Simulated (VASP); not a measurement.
A 71-atom supercell of AlN (wurtzite) holds C on the N site with a neighbouring Al vacancy in charge state -2. It is relaxed twice in a fixed cell: without spin polarisation (closed shell, 0 μB) and with spin polarisation and the total moment held at 2 μB. An open-shell state with a total moment of 0 was not tried. These are PBE GGA, VASP's PBE PAW potentials (set 64) (plane waves; VASP) values and carry that method's errors. Settings: PREC = Normal, LREAL = Auto, ISYM = 0, NELECT = 286.0, EDIFF = 1E-5, 400 eV cut-off, 1×1×1 Γ-centred mesh, Gaussian smearing of 0.050 eV, potentials Al N C.

The cell is charged, with a uniform compensating background. The supercell is sampled at Γ alone, which is coarse: total energies, pressure and levels can be off, energies of defects by several tenths of an eV.

### Question
Which spin state lies lower, and by how much?

### Answer
Of the two, the closed-shell state with 0 μB lies lower, by 0.20 eV.

The cell is a supercell with a defect, built from AlN (wurtzite).
